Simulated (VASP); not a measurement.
# WAu3 (Pm-3m) in VASP: further runs, part 2 of 2

VASP 6.6.1. Earlier steps stand in the parts before.

## (3) Relaxation of volume and atoms at fixed shape, PBE

This run uses another cell than the first one, of 16.61 Å³/atom, 0.948 times its volume.

File INCAR:

```
ALGO = Normal
EDIFF = 1E-7
EDIFFG = -0.03
ENCUT = 500
GGA = PE
GGA_COMPAT = False
IBRION = 2
ISIF = 8
ISMEAR = 0
LASPH = True
LCHARG = False
LREAL = False
LWAVE = False
NELM = 120
NELMIN = 4
NSW = 60
PREC = Accurate
SIGMA = 0.1
```

File KPOINTS:

```
k-points
0
Gamma
  6 6 6
```

File POSCAR:

```
WAu3
1.0
    4.0500000000      0.0000000000      0.0000000000
    0.0000000000      4.0500000000      0.0000000000
    0.0000000000      0.0000000000      4.0500000000
Au W
3 1
Direct
    0.0000000000      0.0000000000      0.0000000000
    0.0000000000      0.5000000000      0.5000000000
    0.5000000000      0.0000000000      0.5000000000
    0.5000000000      0.5000000000      0.0000000000
```

Potentials or basis: VASP PAW PBE potentials, release 64 (Au, W_sv).

Launch:

```
> cat potpaw_PBE.64/Au/POTCAR potpaw_PBE.64/W_sv/POTCAR > POTCAR
> mpirun -np 1 vasp_std > vasp.out
```

OUTCAR:

```text
EDIFF = 1E-7
   EDIFFG = -0.03
   ENCUT = 500
   GGA = PE
   IBRION = 2
   ISIF = 8
   ISMEAR = 0
   LASPH = True
   LREAL = False
   NELM = 120
   NELMIN = 4
   NSW = 60
   PREC = Accurate

 ion  position               nearest neighbor table
   1  0.000  0.000  0.000-   2 2.86   3 2.86   4 2.86   2 2.86   3 2.86   2 2.86   4 2.86   2 2.86
                             3 2.86   4 2.86   3 2.86   4 2.86
   2  0.000  0.500  0.500-   1 2.86   3 2.86   4 2.86   1 2.86   4 2.86   1 2.86   3 2.86   1 2.86
                             3 2.86   4 2.86   4 2.86   3 2.86
   3  0.500  0.000  0.500-   1 2.86   2 2.86   4 2.86   1 2.86   4 2.86   2 2.86   4 2.86   4 2.86
                             1 2.86   2 2.86   1 2.86   2 2.86
   4  0.500  0.500  0.000-   1 2.86   2 2.86   3 2.86   2 2.86   3 2.86   1 2.86   3 2.86   3 2.86
                             1 2.86   2 2.86   2 2.86   1 2.86

  LATTYP: Found a simple cubic cell.
 ALAT       =     4.0500000000

  Lattice vectors:

 A1 = (   4.0500000000,   0.0000000000,   0.0000000000)
 A2 = (   0.0000000000,   4.0500000000,   0.0000000000)
 A3 = (   0.0000000000,   0.0000000000,   4.0500000000)

Analysis of symmetry for initial positions (statically):
=====================================================================
 Subroutine PRICEL returns:
 Original cell was already a primitive cell.

 Routine SETGRP: Setting up the symmetry group for a
 simple cubic supercell.

 Subroutine GETGRP returns: Found 48 space group operations
 (whereof 16 operations were pure point group operations)
 out of a pool of 48 trial point group operations.

The static configuration has the point symmetry D_4h.
 The point group associated with its full space group is O_h .

Analysis of symmetry for dynamics (positions and initial velocities):
=====================================================================
 Subroutine PRICEL returns:
 Original cell was already a primitive cell.

 Routine SETGRP: Setting up the symmetry group for a
 simple cubic supercell.

 Subroutine GETGRP returns: Found 48 space group operations
 (whereof 16 operations were pure point group operations)
 out of a pool of 48 trial point group operations.

The dynamic configuration has the point symmetry D_4h.
 The point group associated with its full space group is O_h .

 Subroutine INISYM returns: Found 48 space group operations
 (whereof 16 operations are pure point group operations),
 and found     1 'primitive' translations

----------------------------------------------------------------------------------------

                                     Primitive cell

  volume of cell :      66.4301

  direct lattice vectors                    reciprocal lattice vectors
     4.050000000  0.000000000  0.000000000     0.246913580  0.000000000  0.000000000
     0.000000000  4.050000000  0.000000000     0.000000000  0.246913580  0.000000000
     0.000000000  0.000000000  4.050000000     0.000000000  0.000000000  0.246913580

  length of vectors
     4.050000000  4.050000000  4.050000000     0.246913580  0.246913580  0.246913580

  position of ions in fractional coordinates (direct lattice)
     0.000000000  0.000000000  0.000000000
     0.000000000  0.500000000  0.500000000
     0.500000000  0.000000000  0.500000000
     0.500000000  0.500000000  0.000000000

  ion indices of the primitive-cell ions
   primitive index   ion index
                 1           1
                 2           2
                 3           3
                 4           4

----------------------------------------------------------------------------------------

 KPOINTS: k-points

Automatic generation of k-mesh.
 Grid dimensions read from file:
 generate k-points for:    6    6    6

 Generating k-lattice:

  Cartesian coordinates                     Fractional coordinates (reciprocal lattice)
     0.041152263  0.000000000  0.000000000     0.166666667  0.000000000  0.000000000
     0.000000000  0.041152263  0.000000000     0.000000000  0.166666667  0.000000000
     0.000000000  0.000000000  0.041152263     0.000000000  0.000000000  0.166666667

  Length of vectors
     0.041152263  0.041152263  0.041152263

  Shift w.r.t. Gamma in fractional coordinates (k-lattice)
     0.000000000  0.000000000  0.000000000

 Subroutine IBZKPT returns following result:
 ===========================================

 Found     20 irreducible k-points:

 Following reciprocal coordinates:
            Coordinates               Weight
  0.000000  0.000000  0.000000      1.000000
  0.166667  0.000000  0.000000      6.000000
  0.333333  0.000000  0.000000      6.000000
  0.500000  0.000000  0.000000      3.000000
  0.166667  0.166667  0.000000     12.000000
  0.333333  0.166667  0.000000     24.000000
[... 12 lines left out ...]
  0.500000  0.500000  0.333333      6.000000
  0.500000  0.500000  0.500000      1.000000
   k-points           NKPTS =     20   k-points in BZ     NKDIM =     20   number of bands    NBANDS=     28
   number of dos      NEDOS =    301   number of ions     NIONS =      4
   total plane-waves  NPLWV =  27000
   dimension x,y,z NGX =    30 NGY =   30 NGZ =   30
   dimension x,y,z NGXF=    60 NGYF=   60 NGZF=   60
   ions per type =               3   1
   NGX,Y,Z   is equivalent  to a cutoff of  12.31, 12.31, 12.31 a.u.
   NGXF,Y,Z  is equivalent  to a cutoff of  24.63, 24.63, 24.63 a.u.
 SYSTEM =  unknown system
   PREC   = accura    normal or accurate (medium, high low for compatibility)
   ISTART =      0    job   : 0-new  1-cont  2-samecut
   ICHARG =      2    charge: 1-file 2-atom 10-const
   ISPIN  =      1    spin polarized calculation?
   LNONCOLLINEAR =      F non collinear calculations
   LSORBIT =      F    spin-orbit coupling
   LASPH  =      T    aspherical Exc in radial PAW
   ENCUT  =  500.0 eV  36.75 Ry    6.06 a.u.   7.38  7.38  7.38*2*pi/ulx,y,z
   NELM   =    120;   NELMIN=  4; NELMDL= -5     # of ELM steps
   EDIFF  = 0.1E-06   stopping-criterion for ELM
   LREAL  =      F    real-space projection
   EDIFFG = -.3E-01   stopping-criterion for IOM
   NSW    =     60    number of steps for IOM
   IBRION =      2    ionic relax: 0-MD 1-quasi-New 2-CG
   NFREE  =      1    steps in history (QN), initial steepest desc. (CG)
   ISIF   =      8    stress and relaxation
   ISYM   =      2    0-nonsym 1-usesym 2-fastsym
   POTIM  = 0.5000    time-step for ionic-motion
   TEBEG  =    0.0;   TEEND  =   0.0 temperature during run
   PSTRESS=    0.0 pullay stress
   NELECT =      47.0000    total number of electrons
   NUPDOWN=      -1.0000    fix difference up-down
   EMIN   =  10.00;   EMAX   =-10.00  energy-range for DOS
   EFERMI =   0.00;   METHOD = LEGACY
   ISMEAR =     0;   SIGMA  =   0.10  broadening in eV -4-tet -1-fermi 0-gaus
   EFERMI_NEDOS =   21; number of points for ismear=-14 and -15
   IALGO  =     38    algorithm
   IMIX   =      4    mixing-type and parameters
     AMIX     =   0.40;   BMIX     =  1.00
     AMIX_MAG =   1.60;   BMIX_MAG =  1.00
  volume/ion in A,a.u.               =      16.61       112.07
  Fermi-wavevector in a.u.,A,eV,Ry     =   1.458766  2.756669 28.953191  2.127999
  Thomas-Fermi vector in A             =   2.575412
   LORBIT       =      0    0 simple, 1 ext, 2 COOP (PROOUT), +10 PAW based schemes
   GGA     = PE    functional components
   LHFCALC =     F    Hartree Fock is set to
   AEXX    =    0.0000 exact exchange contribution
   IVDW    =     0    specifies the selected vdW correction
   LEPSILON=     F    determine dielectric tensor
   LRPA    =     F    only Hartree local field effects (RPA)
 conjugate gradient relaxation of ions
 non-spin polarized calculation
 Gauss-broadening in eV      SIGMA  =   0.10
  energy-cutoff  :      500.00
  volume of cell :       66.43
 maximum number of plane-waves:      1743
 NGX is ok and might be reduce to    30
   NGX = 15   NGY = 15   NGZ = 15

--------------------------------------- Ionic step        1  -------------------------------------------

 number of electron      46.9999996 magnetization

 Free energy of the ion-electron system (eV)
  ---------------------------------------------------
  ext. energy  EPLUGINS =         0.00000000
  ---------------------------------------------------
  free energy    TOTEN  =       -19.73571392 eV

  energy without entropy =      -19.68101530  energy(sigma->0) =      -19.70836461

 E-fermi :  10.1848     XC(G=0): -13.0291

 val. band max:       10.1766613375   @ k =   0.3333   0.3333   0.0000
 cond. band min:      10.1910807648   @ k =   0.5000   0.1667   0.0000
 fundamental gap:      0.0144194273
 Fermi energy:        10.1847510495

 k-point     1 :       0.0000    0.0000    0.0000
  band No.  band energies     occupation
      1     -64.2745      2.00000
      2     -28.4263      2.00000
      3     -28.4263      2.00000
      4     -28.4263      2.00000
      5       0.1455      2.00000
      6       2.9168      2.00000
[... 720 lines left out ...]
  energy  without entropy=      -19.7936620562  energy(sigma->0) =      -19.82199200

--------------------------------------- Ionic step        4  -------------------------------------------

 number of electron      46.9999995 magnetization

 Free energy of the ion-electron system (eV)
  ---------------------------------------------------
  ext. energy  EPLUGINS =         0.00000000
  ---------------------------------------------------
  free energy    TOTEN  =       -19.85045344 eV

  energy without entropy =      -19.79384801  energy(sigma->0) =      -19.82215073

 E-fermi :   9.2982     XC(G=0): -12.7181

 val. band max:        9.2791647153   @ k =   0.3333   0.3333   0.1667
 cond. band min:       9.3076980617   @ k =   0.5000   0.1667   0.0000
 fundamental gap:      0.0285333464
 Fermi energy:         9.2982212271

 k-point     1 :       0.0000    0.0000    0.0000
  band No.  band energies     occupation
      1     -65.2411      2.00000
      2     -29.3622      2.00000
      3     -29.3622      2.00000
      4     -29.3622      2.00000
      5      -0.1951      2.00000
      6       2.5711      2.00000
[... 640 lines left out ...]
  FREE ENERGIE OF THE ION-ELECTRON SYSTEM (eV)
  ---------------------------------------------------
  free  energy   TOTEN  =       -19.8504534377 eV

  energy  without entropy=      -19.7938480144  energy(sigma->0) =      -19.82215073

 reached required accuracy - stopping structural energy minimisation
```

OSZICAR:

```text
N       E                     dE             d eps       ncg     rms          rms(c)
DAV:   1     0.393983176129E+03    0.39398E+03   -0.24789E+04  1168   0.166E+03
DAV:   2    -0.486423482005E+01   -0.39885E+03   -0.38574E+03  1196   0.435E+02
DAV:   3    -0.212868939071E+02   -0.16423E+02   -0.15460E+02  1288   0.816E+01
DAV:   4    -0.215997897093E+02   -0.31290E+00   -0.30998E+00  1208   0.110E+01
[... 43 lines left out ...]
DAV:   4    -0.198504481465E+02    0.94138E-04   -0.32081E-04  1232   0.121E-01    0.581E-02
DAV:   5    -0.198504533165E+02   -0.51700E-05   -0.17012E-05  1196   0.300E-02    0.382E-03
DAV:   6    -0.198504532105E+02    0.10597E-06   -0.14548E-06  1252   0.800E-03    0.120E-03
DAV:   7    -0.198504534368E+02   -0.22630E-06   -0.46927E-08   584   0.172E-03    0.294E-04
DAV:   8    -0.198504534377E+02   -0.87857E-09   -0.58445E-09   560   0.575E-04
   4 F= -.19850453E+02 E0= -.19822151E+02  d E =-.114740E+00
```

CONTCAR:

```text
WAu3
   1.00000000000000
     4.1221458218136728    0.0000000000000000    0.0000000000000000
     0.0000000000000000    4.1221458218136728    0.0000000000000000
     0.0000000000000000    0.0000000000000000    4.1221458218136728
  Au              W
     3     1
Direct
     0.0000000000000000    0.0000000000000000    0.0000000000000000
     0.0000000000000000    0.5000000000000000    0.5000000000000000
     0.5000000000000000    0.0000000000000000    0.5000000000000000
     0.5000000000000000    0.5000000000000000    0.0000000000000000

  0.00000000E+00  0.00000000E+00  0.00000000E+00
  0.00000000E+00  0.00000000E+00  0.00000000E+00
  0.00000000E+00  0.00000000E+00  0.00000000E+00
  0.00000000E+00  0.00000000E+00  0.00000000E+00
```

Wall time 50 s (1 thread of Intel Xeon 6975P-C (Granite Rapids), shared host); peak memory 0.19 GiB.

Results:

| Item | Value |
| --- | --- |
| Free energy | -19.8505 eV |
| Relaxed volume | 17.51 Å³/atom |
| Relaxed cell | a = 4.122 Å, b = 4.122 Å, c = 4.122 Å, α = 90.00°, β = 90.00°, γ = 90.00° |
| Space group after relaxing (to 0.05 Å) | Pm-3m (No. 221) |
| Energy gained by relaxing | 28.7 meV/atom |
| Ionic steps | 4 |
| Pressure after relaxing | 0.0 GPa |

Step by step:
| step | energy change (eV) | largest force (eV/Å) | pressure (GPa) | volume (Å³) |
| --- | --- | --- | --- | --- |
| 1 | 0.0000 | 0.0000 | 10.82 | 66.43 |
| 2 | 0.2648 | 0.0000 | -13.91 | 77.81 |
| 3 | -0.1146 | 0.0000 | -0.32 | 70.16 |
| 4 | -0.1147 | 0.0000 | -0.03 | 70.04 |

Final structure:
```
Au W
1.0
     4.12215    0.00000    0.00000
     0.00000    4.12215    0.00000
     0.00000    0.00000    4.12215
Au W
3 1
Direct
  0.00000 0.00000 0.00000
  0.00000 0.50000 0.50000
  0.50000 0.00000 0.50000
  0.50000 0.50000 0.00000
```

Levels at points of the mesh, in eV from the Fermi level:
| k point | band 20 | band 21 | band 22 | band 23 | band 24 | band 25 | band 26 | band 27 |
| --- | --- | --- | --- | --- | --- | --- | --- | --- |
| (0.00, 0.00, 0.00) | -1.72 | 0.69 | 0.69 | 1.31 | 1.31 | 1.31 | 1.95 | 1.95 |
| (0.50, 0.00, 0.00) | -2.67 | -1.71 | -0.67 | -0.67 | 0.12 | 0.24 | 1.83 | 4.35 |
| (0.50, 0.50, 0.00) | -3.17 | -3.04 | -0.32 | -0.32 | -0.18 | -0.18 | 0.39 | 2.28 |
| (0.50, 0.50, 0.50) | -0.75 | -0.63 | -0.63 | -0.63 | 0.05 | 0.05 | 0.05 | 1.45 |

Caveat: spin-orbit coupling is left out, which moves the levels of the heavy elements.
